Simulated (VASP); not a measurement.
# SnGeTe3 (R-3) in VASP: phonons with PBE

Aim: the phonons of SnGeTe3 with PBE.

Everything below comes from runs of VASP 6.6.1. Logs are shortened: lines on timing, memory, paths and dates and some standing lists are left out, and cuts for length are marked.

## 1. Starting point

It takes space group R-3 (No. 148, trigonal). Conventional cell: a = 7.235 Å, b = 7.235 Å, c = 22.085 Å, α = 90.00°, β = 90.00°, γ = 120.00°. Around Sn (site symmetry 3) lie 6 Te at 3.12 Å. Ge (site symmetry 3) has 1 Ge at 2.47 Å and 3 Te at 2.62 Å as nearest neighbours. Te (site symmetry 1) is surrounded by 1 Ge at 2.62 Å.

The cell was built by a generator and needn't be a form met in nature.

## 2. Phonons, PBE

File POSCAR:

```
SnGeTe3
1.0
    3.6175710000      2.0886060000      7.3616600000
   -3.6175710000      2.0886060000      7.3616600000
    0.0000000000     -4.1772110000      7.3616600000
Sn Ge Te
2 2 6
Direct
    0.6663460000      0.6663460000      0.6663460000
    0.3336540000      0.3336540000      0.3336540000
    0.9440790000      0.9440790000      0.9440790000
    0.0559210000      0.0559210000      0.0559210000
    0.5628710000      0.2527260000      0.9084980000
    0.2527260000      0.9084980000      0.5628710000
    0.4371290000      0.7472740000      0.0915020000
    0.7472740000      0.0915020000      0.4371290000
    0.9084980000      0.5628710000      0.2527260000
    0.0915020000      0.4371290000      0.7472740000
```

File INCAR.step1:

```
SYSTEM = SnGeTe3
PREC = Accurate
ENCUT = 520
EDIFF = 1E-8
ISMEAR = 0
SIGMA = 0.1
LREAL = .False.
LASPH = .True.
NELM = 80
ALGO = Normal
ISIF = 3
LWAVE = .False.
LCHARG = .False.
GGA = PE
KPAR = 8
IBRION = 2
NSW = 40
EDIFFG = -0.002
```

File INCAR.step2:

```
SYSTEM = SnGeTe3
PREC = Accurate
ENCUT = 520
EDIFF = 1E-8
ISMEAR = 0
SIGMA = 0.1
LREAL = .False.
LASPH = .True.
NELM = 80
ALGO = Normal
ISIF = 2
LWAVE = .False.
LCHARG = .False.
GGA = PE
KPAR = 8
IBRION = 6
NFREE = 2
POTIM = 0.015
NSW = 1
```

File KPOINTS:

```
Automatic mesh
0
Gamma
  4 4 4
  0 0 0
```

Potentials or basis: VASP PAW PBE potentials, release 64 (Sn_d, Ge_d, Te).

Run with:

```
cat potpaw_PBE.64/Sn_d/POTCAR potpaw_PBE.64/Ge_d/POTCAR potpaw_PBE.64/Te/POTCAR > POTCAR
cp INCAR.step1 INCAR
mpirun -np 8 vasp_std > vasp.out
cp CONTCAR POSCAR
cp INCAR.step2 INCAR
mpirun -np 8 vasp_std > vasp.out
```

OUTCAR:

```text
SYSTEM = SnGeTe3
   PREC = Accurate
   ENCUT = 520
   EDIFF = 1E-8
   ISMEAR = 0
   LREAL = .False.
   LASPH = .True.
   NELM = 80
   ISIF = 2
   GGA = PE
   IBRION = 6
   NFREE = 2
   POTIM = 0.015
   NSW = 1

 ion  position               nearest neighbor table
   1  0.667  0.667  0.667-   9 3.12   6 3.12   5 3.12   7 3.13  10 3.13   8 3.13
   2  0.333  0.333  0.333-  10 3.12   8 3.12   7 3.12   5 3.13   9 3.13   6 3.13
   3  0.943  0.943  0.943-   4 2.47   5 2.62   6 2.62   9 2.62
   4  0.057  0.057  0.057-   3 2.47   7 2.62   8 2.62  10 2.62
   5  0.562  0.251  0.907-   3 2.62   1 3.12   2 3.13
   6  0.251  0.907  0.562-   3 2.62   1 3.12   2 3.13
   7  0.438  0.749  0.093-   4 2.62   2 3.12   1 3.13
   8  0.749  0.093  0.438-   4 2.62   2 3.12   1 3.13
   9  0.907  0.562  0.251-   3 2.62   1 3.12   2 3.13
  10  0.093  0.438  0.749-   4 2.62   2 3.12   1 3.13

  LATTYP: Found a trigonal (rhomboedric) cell.
 ALAT       =     8.3804354177
 COS(alpha) =     0.6258421974

  Lattice vectors:

 A1 = (   3.6247575948,   2.0927552507,   7.2603860524)
 A2 = (  -3.6247576570,   2.0927551431,   7.2603860524)
 A3 = (   0.0000000622,  -4.1855094056,   7.2603860563)

Analysis of symmetry for initial positions (statically):
=====================================================================
 Subroutine PRICEL returns:
 Original cell was already a primitive cell.

 Routine SETGRP: Setting up the symmetry group for a
 trigonal (rhombohedral) supercell.

 Subroutine GETGRP returns: Found  6 space group operations
 (whereof  6 operations were pure point group operations)
 out of a pool of 12 trial point group operations.

The static configuration has the point symmetry S_6 .

Analysis of symmetry for dynamics (positions and initial velocities):
=====================================================================
 Subroutine PRICEL returns:
 Original cell was already a primitive cell.

 Routine SETGRP: Setting up the symmetry group for a
 trigonal (rhombohedral) supercell.

 Subroutine GETGRP returns: Found  6 space group operations
 (whereof  6 operations were pure point group operations)
 out of a pool of 12 trial point group operations.

The dynamic configuration has the point symmetry S_6 .

 Subroutine INISYM returns: Found  6 space group operations
 (whereof  6 operations are pure point group operations),
 and found     1 'primitive' translations

----------------------------------------------------------------------------------------

                                     Primitive cell

  volume of cell :     330.4519

  direct lattice vectors                    reciprocal lattice vectors
     3.624757595  2.092755251  7.260386052     0.137940256  0.079639844  0.045911237
    -3.624757657  2.092755143  7.260386052    -0.137940259  0.079639840  0.045911237
     0.000000062 -4.185509406  7.260386056     0.000000002 -0.159279684  0.045911248

  length of vectors
     8.380435418  8.380435418  8.380435232     0.165764474  0.165764474  0.165764472

  position of ions in fractional coordinates (direct lattice)
     0.666544633  0.666544633  0.666544633
     0.333455367  0.333455367  0.333455367
     0.943291108  0.943291108  0.943291108
     0.056708892  0.056708892  0.056708892
     0.562189916  0.251391452  0.906849995
     0.251391452  0.906849995  0.562189916
     0.437810084  0.748608548  0.093150005
     0.748608548  0.093150005  0.437810084
     0.906849995  0.562189916  0.251391452
     0.093150005  0.437810084  0.748608548
[... 88 lines left out ...]
   EFERMI =   0.00;   METHOD = LEGACY
   ISMEAR =     0;   SIGMA  =   0.10  broadening in eV -4-tet -1-fermi 0-gaus
   EFERMI_NEDOS =   21; number of points for ismear=-14 and -15
   IALGO  =     38    algorithm
   IMIX   =      4    mixing-type and parameters
     AMIX     =   0.40;   BMIX     =  1.00
     AMIX_MAG =   1.60;   BMIX_MAG =  1.00
  volume/ion in A,a.u.               =      33.05       223.00
  Fermi-wavevector in a.u.,A,eV,Ry     =   1.068976  2.020072 15.547513  1.142710
  Thomas-Fermi vector in A             =   2.204641
   LORBIT       =      0    0 simple, 1 ext, 2 COOP (PROOUT), +10 PAW based schemes
   GGA     = PE    functional components
   LHFCALC =     F    Hartree Fock is set to
   AEXX    =    0.0000 exact exchange contribution
   IVDW    =     0    specifies the selected vdW correction
   LEPSILON=     F    determine dielectric tensor
   LRPA    =     F    only Hartree local field effects (RPA)
 finite differences with symmetry
 non-spin polarized calculation
 Gauss-broadening in eV      SIGMA  =   0.10
  energy-cutoff  :      520.00
  volume of cell :      330.45
 maximum number of plane-waves:      8961
 NGX is ok and might be reduce to    64
   NGX = 31   NGY = 31   NGZ = 31

--------------------------------------- Ionic step        1  -------------------------------------------

 number of electron      91.9999999 magnetization

 Free energy of the ion-electron system (eV)
  ---------------------------------------------------
  ext. energy  EPLUGINS =         0.00000000
  ---------------------------------------------------
  free energy    TOTEN  =       -36.98535248 eV

  energy without entropy =      -36.96692281  energy(sigma->0) =      -36.97613765

------------------------ aborting loop because EDIFF is reached ----------------------------------------

  FORCE on cell =-STRESS in cart. coord.  units (eV):
  Direction    XX          YY          ZZ          XY          YZ          ZX
  --------------------------------------------------------------------------------------
  -------------------------------------------------------------------------------------
  Total        0.0125886      0.0125886     -0.0211471     -0.0000000     -0.0000000      0.0000000
  in kB        0.0610350      0.0610350     -0.1025303     -0.0000002     -0.0000000      0.0000000
  external PRESSURE =       0.0065132 kB  Pullay stress =       0.0000000 kB
[... 113 lines left out ...]
  FREE ENERGIE OF THE ION-ELECTRON SYSTEM (eV)
  ---------------------------------------------------
  free  energy   TOTEN  =       -36.9849555254 eV

  energy  without entropy=      -36.9665258069  energy(sigma->0) =      -36.97574067

[... ionic steps 4 to 12 ...]

--------------------------------------- Ionic step       13  -------------------------------------------

 number of electron      91.9999999 magnetization

------------------------ aborting loop because EDIFF is reached ----------------------------------------
[... 83 lines left out ...]
--------------------------------------- Ionic step       15  -------------------------------------------

 number of electron      91.9999999 magnetization

 Free energy of the ion-electron system (eV)
  ---------------------------------------------------
  ext. energy  EPLUGINS =         0.00000000
  ---------------------------------------------------
  free energy    TOTEN  =       -36.98493847 eV

  energy without entropy =      -36.96665907  energy(sigma->0) =      -36.97579877

 E-fermi :   4.9973     XC(G=0):  -8.9949

 val. band max:        4.9772740310   @ k =   0.0000   0.2500   0.2500
 cond. band min:       5.0446848974   @ k =  -0.2500   0.5000   0.0000
 fundamental gap:      0.0674108665
 Fermi energy:         4.9972781838

 k-point     1 :       0.0000    0.0000    0.0000
  band No.  band energies     occupation
      1     -20.0428      2.00000
      2     -19.9689      2.00000
      3     -19.9688      2.00000
      4     -19.9501      2.00000
      5     -19.9500      2.00000
      6     -19.9349      2.00000
[... 1381 lines left out ...]
     54       8.1130      0.00000
     55       8.3965      0.00000

 [... further k-points ...]

------------------------ aborting loop because EDIFF is reached ----------------------------------------

  FORCE on cell =-STRESS in cart. coord.  units (eV):
  Direction    XX          YY          ZZ          XY          YZ          ZX
  --------------------------------------------------------------------------------------
  -------------------------------------------------------------------------------------
  Total       -0.0610058     -0.0246960     -0.1295610      0.0075320     -0.0083018     -0.0043552
  in kB       -0.2957833     -0.1197369     -0.6281691      0.0365186     -0.0402506     -0.0211157
  external PRESSURE =      -0.3478965 kB  Pullay stress =       0.0000000 kB
[... 25 lines left out ...]
  FREE ENERGIE OF THE ION-ELECTRON SYSTEM (eV)
  ---------------------------------------------------
  free  energy   TOTEN  =       -36.9849384680 eV

  energy  without entropy=      -36.9666590663  energy(sigma->0) =      -36.97579877

 INTERNAL STRAIN TENSORS FROM DISPLACED ATOMS
 ============================================

 INTERNAL STRAIN TENSOR FOR ION    1 for displacements in x,y,z  (eV/Angst):
          X           Y           Z          XY          YZ          ZX
  --------------------------------------------------------------------------------
  x    -0.40834     0.40834     0.00000     0.39571    -0.48815    -0.26439
  y     0.39571    -0.39571    -0.00000     0.40834    -0.26440     0.48815
  z     0.03406     0.03406    -0.10280    -0.00000    -0.00000    -0.00000
[... 8 lines left out ...]
 INTERNAL STRAIN TENSOR FOR ION   10 for displacements in x,y,z  (eV/Angst):
          X           Y           Z          XY          YZ          ZX
  --------------------------------------------------------------------------------
  x     1.74122     4.42531     0.01792    -2.85464     0.81608    -4.58984
  y    -2.01096    -8.18173     0.04922     5.13117    -5.70004     0.64332
  z    -2.72280    -4.76371    -7.20912     0.78239     0.06190     0.59545

 Eigenvectors and eigenvalues of the dynamical matrix
   1 f  =    7.668459 THz    48.182348 2PiTHz  255.792256 cm-1    31.714184 meV
   2 f  =    6.348540 THz    39.889051 2PiTHz  211.764490 cm-1    26.255439 meV
   3 f  =    6.348540 THz    39.889050 2PiTHz  211.764484 cm-1    26.255438 meV
   4 f  =    6.336244 THz    39.811796 2PiTHz  211.354354 cm-1    26.204588 meV
   5 f  =    6.336244 THz    39.811795 2PiTHz  211.354347 cm-1    26.204587 meV
   6 f  =    5.122954 THz    32.188467 2PiTHz  170.883337 cm-1    21.186824 meV
[... 19 lines left out ...]
  26 f  =    1.251937 THz     7.866151 2PiTHz   41.760117 cm-1     5.177592 meV
  27 f  =    0.920432 THz     5.783246 2PiTHz   30.702313 cm-1     3.806600 meV
  28 f/i=    0.004595 THz     0.028872 2PiTHz    0.153277 cm-1     0.019004 meV
  29 f/i=    0.004595 THz     0.028872 2PiTHz    0.153277 cm-1     0.019004 meV
  30 f/i=    0.006041 THz     0.037958 2PiTHz    0.201513 cm-1     0.024984 meV

 ELASTIC MODULI CONTR FROM IONIC RELAXATION (kBar)
 Direction    XX          YY          ZZ          XY          YZ          ZX
 --------------------------------------------------------------------------------
 XX        -316.8015    -99.8671   -143.8649     -0.0000     10.2450    -92.6414
 YY         -99.8671   -316.8016   -143.8649     -0.0000    -10.2450     92.6414
 ZZ        -143.8649   -143.8649   -532.9355     -0.0001     -0.0000      0.0000
 XY          -0.0000     -0.0000     -0.0001   -108.4672     92.6416     10.2449
 YZ          10.2450    -10.2450     -0.0000     92.6416   -223.5604     -0.0001
 ZX         -92.6414     92.6414      0.0000     10.2449     -0.0001   -223.5602
 --------------------------------------------------------------------------------
```

It took 27 min on 8 MPI ranks of AMD EPYC 9R45 (Zen 5), shared host; peak memory 1.2 GiB.

Results:

```yaml
Relaxed_volume: 33.05 Å³/atom
Relaxed_cell: a = 8.380 Å, b = 8.380 Å, c = 8.380 Å, α = 51.26°, β = 51.26°, γ = 51.26°
Space_group_after_relaxing_to_0.05_Å: R-3 (No. 148)
Highest_phonon_frequency_at_Γ_LO-TO_splitting_left_out: 256 cm⁻¹
```

Step by step:
```tsv
step	energy change (eV)	largest force (eV/Å)	pressure (GPa)	volume (Å³)
1	0.0000	0.0098	0.00	333.73
2	-0.0005	0.0304	-0.01	333.70
3	-0.0008	0.0687	-0.03	333.63
4	-0.0011	0.0513	-0.02	333.45
5	-0.0015	0.0402	0.02	332.92
6	-0.0019	0.0317	-0.01	332.97
7	-0.0023	0.0467	-0.06	333.08
8	-0.0026	0.0264	-0.04	332.70
9	-0.0029	0.0241	0.00	331.77
10	-0.0031	0.0313	0.00	331.59
11	-0.0034	0.0528	-0.02	331.08
12	-0.0035	0.0312	-0.01	330.86
13	-0.0036	0.0084	0.01	330.50
14	-0.0036	0.0063	0.00	330.54
15	-0.0036	0.0080	-0.01	330.61
16	-0.0036	0.0032	-0.01	330.53
17	-0.0036	0.0014	0.00	330.45
```

Final structure:
```
Sn Ge Te
1.0
     3.62476    2.09276    7.26039
    -3.62476    2.09276    7.26039
     0.00000   -4.18551    7.26039
Sn Ge Te
2 2 6
Direct
  0.66654 0.66654 0.66654
  0.33346 0.33346 0.33346
  0.94329 0.94329 0.94329
  0.05671 0.05671 0.05671
  0.56219 0.25139 0.90685
  0.25139 0.90685 0.56219
  0.43781 0.74861 0.09315
  0.74861 0.09315 0.43781
  0.90685 0.56219 0.25139
  0.09315 0.43781 0.74861
```

Phonon frequencies in cm⁻¹ (negative: imaginary):
| q point | frequencies |
| --- | --- |
| (0.000, 0.000, 0.000) | 0 0 0 31 42 56 59 59 62 62 63 63 84 84 84 84 85 94 96 96 107 107 118 131 171 211 211 212 212 256 |

The run has no spin-orbit coupling, so splittings on Te are missing.
